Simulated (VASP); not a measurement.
Given:

```
MoS2
1.0
    5.89707     0.00000     0.00000
    0.00000     5.89707     0.00000
    0.00000     0.00000     5.89707
Mo S
4 8
Direct
  0.00000   0.00000   0.00000
  0.50000   0.50000   0.00000
  0.00000   0.50000   0.50000
  0.50000   0.00000   0.50000
  0.36102   0.36102   0.36102
  0.86102   0.13898   0.63898
  0.63898   0.86102   0.13898
  0.13898   0.63898   0.86102
  0.63898   0.63898   0.63898
  0.13898   0.86102   0.36102
  0.36102   0.13898   0.86102
  0.86102   0.36102   0.13898
```

Computed with r2SCAN meta-GGA, VASP's PBE PAW potentials (set 64) (plane waves; VASP 6.6.1). Numerical set-up: 400 eV cut-off, 6×6×6 Γ-centred mesh, tetrahedra with Blöchl corrections, potentials Mo_sv S.

The cores are frozen, which limits the accuracy of field gradients.

Q: Give the principal components of the electric field gradient (V/Å²) and the asymmetry η at each nucleus.

A: 
| atom | Vxx | Vyy | Vzz | η |
|---|---|---|---|---|
| Mo1 | -31.5 | -31.5 | 63.1 | 0.00 |
| Mo2 | -31.5 | -31.5 | 63.1 | 0.00 |
| Mo3 | -31.5 | -31.5 | 63.1 | 0.00 |
| Mo4 | -31.5 | -31.5 | 63.1 | 0.00 |
| S5 | -19.8 | -19.8 | 39.7 | 0.00 |
| S6 | -19.8 | -19.8 | 39.7 | 0.00 |
| S7 | -19.8 | -19.8 | 39.7 | 0.00 |
| S8 | -19.8 | -19.8 | 39.7 | 0.00 |
| S9 | -19.8 | -19.8 | 39.7 | 0.00 |
| S10 | -19.8 | -19.8 | 39.7 | 0.00 |
| S11 | -19.8 | -19.8 | 39.7 | 0.00 |
| S12 | -19.8 | -19.8 | 39.7 | 0.00 |

The structure was generated: MoS2 was put into the pyrite type (Pa-3), which need not be its known phase. It was relaxed first. The field gradients are from a run without spin polarisation, so a magnetic state, which the open d shell of Mo might favour here, was not tried.
